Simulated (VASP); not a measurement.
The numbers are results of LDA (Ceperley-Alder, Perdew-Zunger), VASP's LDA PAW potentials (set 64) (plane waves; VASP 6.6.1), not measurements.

A VASP calculation is set up with these files.

POSCAR:
```
Rb2ZnF4
1
   -2.0614050000     2.0614050000     6.8412700000
    2.0614050000    -2.0614050000     6.8412700000
    2.0614050000     2.0614050000    -6.8412700000
Rb Zn F
2 1 4
Direct
  0.3435190000   0.3605250000  -0.0018180000
  0.6432930000   0.6462530000  -0.0066070000
 -0.0019850000  -0.0048050000  -0.0029820000
  0.1542910000   0.1486470000   0.0065210000
  0.8526550000   0.8469940000  -0.0032260000
  0.5061710000  -0.0000090000   0.5036130000
  0.0020550000   0.5023960000   0.5044980000
```

### KPOINTS
```
Regular mesh
0
G
  3 3 4
```

INCAR:
```
! general
SYSTEM   =  Rb2ZnF4
PREC     =  Accurate
ENCUT    =  400
LREAL    =  .FALSE.
LASPH    =  .TRUE.

! electronic loop
EDIFF    =  1E-6
NELM     =  100
ALGO     =  Normal
LMAXMIX  =  4

! smearing
ISMEAR   =  0
SIGMA    =  0.01

! ions
ISIF     =  2

! output
LWAVE    =  .FALSE.
LCHARG   =  .FALSE.
```

POTCAR, in this order: Rb_sv Zn F (LDA.64 set). Program: vasp_std.

What VASP printed:

OUTCAR:
```
 ion  position               nearest neighbor table
   1  0.344  0.361  0.998-   4 2.80   7 2.85   5 2.85   6 2.87   5 2.91   7 2.91   6 2.92   5 2.92
                             5 2.98   3 3.48   3 3.53   3 3.53   3 3.58   2 4.01   2 4.03   2 4.04
   2  0.643  0.646  0.993-   5 2.78   7 2.87   6 2.88   4 2.88   6 2.88   4 2.89   7 2.91   4 2.94
                             4 2.95   3 3.55   3 3.56   3 3.57   3 3.58   1 4.01   1 4.03   1 4.04
   3  0.998  0.995  0.997-   5 2.01   7 2.04   6 2.04   4 2.05   6 2.08   7 2.08   1 3.48   1 3.53
                             1 3.53   2 3.55   2 3.56   2 3.57   1 3.58   2 3.58
   4  0.154  0.149  0.007-   3 2.05   1 2.80   2 2.88   2 2.89   2 2.94   2 2.95
   5  0.853  0.847  0.997-   3 2.01   2 2.78   1 2.85   1 2.91   1 2.92   1 2.98
   6  0.506  1.000  0.504-   3 2.04   3 2.08   1 2.87   2 2.88   2 2.88   1 2.92
   7  0.002  0.502  0.504-   3 2.04   3 2.08   1 2.85   2 2.87   2 2.91   1 2.91
  LATTYP: Found a body centered tetragonal cell.
 ALAT       =     4.1228100000
 C/A-ratio  =     3.3187413439
 Subroutine PRICEL returns:
 Original cell was already a primitive cell.
 Subroutine GETGRP returns: Found  1 space group operations
The static configuration has the point symmetry C_1 .
The dynamic configuration has the point symmetry C_1 .
 Subroutine INISYM returns: Found  1 space group operations
 Subroutine IBZKPT returns following result:
 Found     19 irreducible k-points:

 Following reciprocal coordinates:
            Coordinates               Weight
  0.000000  0.000000  0.000000      1.000000
  0.333333  0.000000  0.000000      2.000000
  0.000000  0.333333  0.000000      2.000000
  0.333333  0.333333  0.000000      2.000000
 -0.333333  0.333333  0.000000      2.000000
  0.000000  0.000000  0.250000      2.000000
  0.333333 -0.000000  0.250000      2.000000
 -0.333333  0.000000  0.250000      2.000000
 -0.000000  0.333333  0.250000      2.000000
  0.333333  0.333333  0.250000      2.000000
 -0.333333  0.333333  0.250000      2.000000
  0.000000 -0.333333  0.250000      2.000000
  0.333333 -0.333333  0.250000      2.000000
 -0.333333 -0.333333  0.250000      2.000000
  0.000000  0.000000  0.500000      1.000000
  0.333333 -0.000000  0.500000      2.000000
 -0.000000  0.333333  0.500000      2.000000
  0.333333  0.333333  0.500000      2.000000
 -0.333333  0.333333  0.500000      2.000000
   k-points           NKPTS =     19   k-points in BZ     NKDIM =     19   number of bands    NBANDS=     34
   number of dos      NEDOS =    301   number of ions     NIONS =      7
   total plane-waves  NPLWV = 125000
   dimension x,y,z NGX =    50 NGY =   50 NGZ =   50
   dimension x,y,z NGXF=   100 NGYF=  100 NGZF=  100
   ions per type =               2   1   4
   PREC   = accura    normal or accurate (medium, high low for compatibility)
   ISTART =      0    job   : 0-new  1-cont  2-samecut
   ICHARG =      2    charge: 1-file 2-atom 10-const
   ISPIN  =      1    spin polarized calculation?
   LNONCOLLINEAR =      F non collinear calculations
   LSORBIT =      F    spin-orbit coupling
   INIWAV =      1    electr: 0-lowe 1-rand  2-diag
   ENCUT  =  400.0 eV  29.40 Ry    5.42 a.u.  12.13 12.13 12.13*2*pi/ulx,y,z
   NELM   =    100;   NELMIN=  2; NELMDL= -5     # of ELM steps
   EDIFF  = 0.1E-05   stopping-criterion for ELM
   LREAL  =      F    real-space projection
   NLSPLINE    = F    spline interpolate recip. space projectors
   LMAXMIX     =    4 max onsite mixed and CHGCAR
   VOSKOWN=      0    Vosko Wilk Nusair interpolation
   EDIFFG = 0.1E-04   stopping-criterion for IOM
   NSW    =      0    number of steps for IOM
   NBLOCK =      1;   KBLOCK =      1    inner block; outer block
   IBRION =     -1    ionic relax: 0-MD 1-quasi-New 2-CG
   NFREE  =      0    steps in history (QN), initial steepest desc. (CG)
   ISIF   =      2    stress and relaxation
   ISYM   =      2    0-nonsym 1-usesym 2-fastsym
   TEIN   =    0.0    initial temperature
   TEBEG  =    0.0;   TEEND  =   0.0 temperature during run
   SMASS  =  -3.00    Nose mass-parameter (am)
   PSTRESS=    0.0 pullay stress
...
```

**OSZICAR**
```
       N       E                     dE             d eps       ncg     rms          rms(c)
DAV:   1     0.517930925324E+03    0.51793E+03   -0.26167E+04  1292   0.151E+03
DAV:   2     0.121713411048E+02   -0.50576E+03   -0.49143E+03  1546   0.396E+02
DAV:   3    -0.331034455978E+02   -0.45275E+02   -0.45103E+02  1558   0.136E+02
DAV:   4    -0.351941073867E+02   -0.20907E+01   -0.20887E+01  1928   0.224E+01
DAV:   5    -0.352270262828E+02   -0.32919E-01   -0.32913E-01  1654   0.299E+00    0.124E+01
DAV:   6    -0.319589101116E+02    0.32681E+01   -0.12184E+01  1788   0.427E+01    0.788E+00
DAV:   7    -0.320311883459E+02   -0.72278E-01   -0.26359E+00  1360   0.936E+00    0.524E+00
DAV:   8    -0.320176324326E+02    0.13556E-01   -0.12542E+00  1790   0.185E+01    0.198E+00
DAV:   9    -0.319331581037E+02    0.84474E-01   -0.31851E-01  1944   0.138E+01    0.518E-01
DAV:  10    -0.319340192009E+02   -0.86110E-03   -0.89876E-02  1834   0.341E+00    0.205E-01
DAV:  11    -0.319343444396E+02   -0.32524E-03   -0.10333E-02  1752   0.897E-01    0.637E-02
DAV:  12    -0.319344147373E+02   -0.70298E-04   -0.75356E-04  1522   0.547E-01    0.231E-02
DAV:  13    -0.319344253574E+02   -0.10620E-04   -0.20511E-04  1758   0.389E-01    0.225E-02
DAV:  14    -0.319344221854E+02    0.31721E-05   -0.76653E-05  1974   0.163E-01    0.817E-03
DAV:  15    -0.319344221873E+02   -0.19645E-08   -0.11611E-05  1620   0.479E-02    0.374E-03
DAV:  16    -0.319344221406E+02    0.46681E-07   -0.22933E-06   988   0.143E-02
   1 F= -.31934422E+02 E0= -.31934422E+02  d E =-.404149E-13
```

OUTCAR:
```
------------------------ aborting loop because EDIFF is reached ----------------------------------------
  FORCE on cell =-STRESS in cart. coord.  units (eV):
  Direction    XX          YY          ZZ          XY          YZ          ZX
  --------------------------------------------------------------------------------------
  Total       -7.0421051     -7.0472599     -7.5093395     -0.0443780     -0.0695653      0.0090805
  in kB      -97.0263534    -97.0973766   -103.4639252     -0.6114418     -0.9584733      0.1251109
  external PRESSURE =     -99.1958851 kB  Pullay stress =       0.0000000 kB
  volume of cell :      116.28
      direct lattice vectors                 reciprocal lattice vectors
    -2.061405000  2.061405000  6.841270000     0.000000000  0.242553016  0.073085845
     2.061405000 -2.061405000  6.841270000     0.242553016  0.000000000  0.073085845
     2.061405000  2.061405000 -6.841270000     0.242553016  0.242553016  0.000000000
 POSITION                                       TOTAL-FORCE (eV/Angst)
 -----------------------------------------------------------------------------------
      2.09271      2.02260     -2.01228        -0.066368      0.070625      0.133660
      2.05389      2.04168      2.02606         0.008665      0.039984     -0.205059
      2.04944      2.06107      6.81522         0.116794      0.058291      0.298416
      0.00181      0.02508      2.02787         0.001807     -0.035108     -0.275784
      2.04309      2.06642      4.80856         0.052766     -0.005169      0.177529
      2.05611      0.02019      6.85871         0.031733     -0.118076     -0.084600
      2.07138      0.00857     -0.00032        -0.145396     -0.010548     -0.044163
 -----------------------------------------------------------------------------------
    total drift:                               -0.000180     -0.000175     -0.000851
  FREE ENERGIE OF THE ION-ELECTRON SYSTEM (eV)
  ---------------------------------------------------
  free  energy   TOTEN  =       -31.9344221406 eV

  energy  without entropy=      -31.9344221406  energy(sigma->0) =      -31.93442214
```
(Selected blocks of OUTCAR.)

At this cut-off the stress carries a Pulay error, which pulls relaxed volumes low.

The structure comes from a computed database's Rb2ZnF4 entry; how it stands against other phases isn't given here. The cell was not relaxed at this level, atoms are displaced from their ideal sites. The k-mesh is coarse (spacing up to 0.54 per Å, 2π included), so the numbers may not be converged in it.
